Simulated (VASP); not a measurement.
# RbZn4As3 (P1) in VASP: further runs, part 2 of 2

VASP 6.6.1.

## Step 3: Single point, PBE

The input, INCAR:

```
SYSTEM = RbZn4As3
ALGO = Normal ; EDIFF = 1E-7
ENCUT = 520 ; GGA = PE
ISIF = 2 ; ISMEAR = -1
LASPH = .TRUE. ; LCHARG = .FALSE.
LREAL = .FALSE. ; LWAVE = .FALSE.
NBANDS = 46 ; NELM = 100
PREC = Accurate ; SIGMA = 0.1
```

The input, KPOINTS:

```
k-points
0
G
  4 4 2
  0 0 0
```

The input, POSCAR:

```
RbZn4As3
1.0
    4.2004714300     -0.0171041300     -0.0063944900
   -0.0171041300      4.1889633600      0.0312265300
   -0.0158625800      0.0774566400     10.5121309700
Rb Zn As
1 4 3
Direct
    0.8291481595      0.0644868388      0.4912923264
    1.0656264684      0.4682137722      0.1456979989
    0.4835442439      0.9842190165      0.1425727361
    0.0626190889      0.4952949626      0.8559833491
    0.5018430765      0.9147964171      0.8283462352
    0.5210368491      0.4709578090      0.2944082789
    0.5169561494      0.4901310211      0.6923382710
    1.0174261362      1.0090496440      1.0064882974
```

Potentials or basis: VASP PAW PBE potentials, release 64 (Rb_sv, Zn, As).

Command:

```
$ cat potpaw_PBE.64/Rb_sv/POTCAR potpaw_PBE.64/Zn/POTCAR potpaw_PBE.64/As/POTCAR > POTCAR
$ mpirun -np 1 vasp_std > vasp.out
```

OUTCAR:

```text
SYSTEM = RbZn4As3
   EDIFF = 1E-7
   ENCUT = 520
   GGA = PE
   ISIF = 2
   ISMEAR = -1
   LASPH = .TRUE.
   LREAL = .FALSE.
   NELM = 100
   PREC = Accurate

 ion  position               nearest neighbor table
   1  0.829  0.064  0.491-   6 2.96   7 3.09   7 3.43   6 3.50   5 3.85   6 3.93   3 3.96   7 4.00
                             2 4.11   7 4.30   4 4.37
   2  0.066  0.468  0.146-   8 2.44   6 2.47   8 2.69   3 2.69   3 2.77   6 2.77   4 3.05   1 4.11

   3  0.484  0.984  0.143-   8 2.42   6 2.61   6 2.66   8 2.66   2 2.69   2 2.77   1 3.96
   4  0.063  0.495  0.856-   5 2.55   8 2.57   7 2.57   8 2.70   7 2.86   5 2.96   2 3.05   1 4.37

   5  0.502  0.915  0.828-   7 2.30   4 2.55   7 2.78   8 2.80   8 2.89   4 2.96   1 3.85
   6  0.521  0.471  0.294-   2 2.47   3 2.61   3 2.66   2 2.77   1 2.96   1 3.50   1 3.93
   7  0.517  0.490  0.692-   5 2.30   4 2.57   5 2.78   4 2.86   1 3.09   1 3.43   1 4.00   1 4.30

   8  0.017  0.009  0.006-   3 2.42   2 2.44   4 2.57   3 2.66   2 2.69   4 2.70   5 2.80   5 2.89

  LATTYP: Found a triclinic cell.
 ALAT       =     4.1891146653
 B/A-ratio  =     2.6875609754
 C/A-ratio  =     1.0027204926
 COS(alpha) =     0.0001801341
 COS(beta)  =     0.0081660723
 COS(gamma) =     0.3582392022

  Lattice vectors:

 A1 = (  -0.0171041300,   4.1889633600,   0.0312265300)
 A2 = (  -0.0012415500,   4.1115067200, -10.4809044400)
 A3 = (  -4.2004714300,   0.0171041300,   0.0063944900)

Analysis of symmetry for initial positions (statically):
=====================================================================
 Subroutine PRICEL returns:
 Original cell was already a primitive cell.

 Routine SETGRP: Setting up the symmetry group for a
 triclinic supercell.

 Subroutine GETGRP returns: Found  1 space group operations
 (whereof  1 operations were pure point group operations)
 out of a pool of  2 trial point group operations.
[... 142 lines left out ...]
     AMIX_MAG =   1.60;   BMIX_MAG =  1.00
  volume/ion in A,a.u.               =      23.12       156.02
  Fermi-wavevector in a.u.,A,eV,Ry     =   1.195358  2.258899 19.441093  1.428880
  Thomas-Fermi vector in A             =   2.331325
   LORBIT       =      0    0 simple, 1 ext, 2 COOP (PROOUT), +10 PAW based schemes
   GGA     = PE    functional components
   LHFCALC =     F    Hartree Fock is set to
   AEXX    =    0.0000 exact exchange contribution
   IVDW    =     0    specifies the selected vdW correction
   LEPSILON=     F    determine dielectric tensor
   LRPA    =     F    only Hartree local field effects (RPA)
 non-spin polarized calculation
  energy-cutoff  :      520.00
  volume of cell :      184.95
 maximum number of plane-waves:      5014
   NGX = 15   NGY = 15   NGZ = 39

 number of electron      71.9999997 magnetization

 Free energy of the ion-electron system (eV)
  ---------------------------------------------------
  ext. energy  EPLUGINS =         0.00000000
  ---------------------------------------------------
  free energy    TOTEN  =       -20.25228726 eV

  energy without entropy =      -20.21643692  energy(sigma->0) =      -20.23436209

 E-fermi :   2.6440     XC(G=0):  -9.3465

 val. band max:        2.6256848196   @ k =  -0.0000  -0.0000   0.5000
 cond. band min:       2.6969639338   @ k =   0.0000   0.0000   0.0000
 fundamental gap:      0.0712791142
 Fermi energy:         2.6439595730

 k-point     1 :       0.0000    0.0000    0.0000
  band No.  band energies     occupation
      1     -24.7203      2.00000
      2      -9.9498      2.00000
      3      -9.4293      2.00000
      4      -8.9473      2.00000
      5      -8.7402      2.00000
      6      -8.2211      2.00000
[... 969 lines left out ...]
     45       8.6805      0.00000
     46       9.0915      0.00000

------------------------ aborting loop because EDIFF is reached ----------------------------------------

  FORCE on cell =-STRESS in cart. coord.  units (eV):
  Direction    XX          YY          ZZ          XY          YZ          ZX
  --------------------------------------------------------------------------------------
  -------------------------------------------------------------------------------------
  Total        2.0281974      4.6446552      1.3056604     -0.7961204      1.4584660      1.4239994
  in kB       17.5694219     40.2346971     11.3103879     -6.8964562     12.6340780     12.3355090
  external PRESSURE =      23.0381690 kB  Pullay stress =       0.0000000 kB

 VOLUME and BASIS-vectors are now :
 -----------------------------------------------------------------------------
  energy-cutoff  :      520.00
  volume of cell :      184.95
      direct lattice vectors                 reciprocal lattice vectors
     4.200471430 -0.017104130 -0.006394490     0.238073000  0.000969461  0.000352104
    -0.017104130  4.188963360  0.031226530     0.000969461  0.238739607 -0.001757645
    -0.015862580  0.077456640 10.512130970     0.000141939 -0.000708592  0.095133626

 POSITION                                       TOTAL-FORCE (eV/Angst)
 -----------------------------------------------------------------------------------
      3.47392      0.29400      5.16124         0.934906     -0.809267      0.199021
      0.26534      1.97149      1.54580        -0.675577      0.558441      0.960234
      2.01202      4.12563      1.52639         0.883135     -0.281079      1.058448
      0.24098      2.14000      9.01327        -0.604903     -0.404335     -0.663058
      2.07919      3.88763      8.73304         0.283122      1.746602      0.349003
      2.17588      1.98672      3.10623        -0.081339      0.585071     -1.595006
      2.15209      2.09793      7.28995        -0.092474     -0.961528      0.953288
      0.07294      0.03811      0.06838        -0.646870     -0.433905     -1.261929
 -----------------------------------------------------------------------------------
    total drift:                               -0.000857     -0.000467      0.000261

  FREE ENERGIE OF THE ION-ELECTRON SYSTEM (eV)
  ---------------------------------------------------
  free  energy   TOTEN  =       -20.2522872587 eV

  energy  without entropy=      -20.2164369203  energy(sigma->0) =      -20.23436209
```

stdout:

```text
POSCAR found type information on POSCAR RbZnAs
 POSCAR found :  3 types and       8 ions
 scaLAPACK will be used
 LDA part: xc-table for (Slater+PW92), standard interpolation
 POSCAR, INCAR and KPOINTS ok, starting setup
 FFT: planning ... GRIDC
 FFT: planning ... GRID_SOFT
 FFT: planning ... GRID
 WAVECAR not read
 entering main loop
```

Wall time 3.5 min (1 thread of AMD EPYC 7R43 (Zen 3), shared host); peak memory 0.33 GiB.

Results:

```yaml
Free_energy: -20.2523 eV
Pressure: 2.3 GPa
Largest_force: 1.803 eV/Å
```

Forces in eV/Å, atoms in the order of the input:
```
Rb   0.935 -0.809  0.199
Zn  -0.676  0.558  0.960
Zn   0.883 -0.281  1.058
Zn  -0.605 -0.404 -0.663
Zn   0.283  1.747  0.349
As  -0.081  0.585 -1.595
As  -0.092 -0.962  0.953
As  -0.647 -0.434 -1.262
```

Caveat: the k points lie up to 0.38 Å⁻¹ apart; forces of over 1 eV/Å act on the atoms, so gaps and moduli don't describe the material at rest.
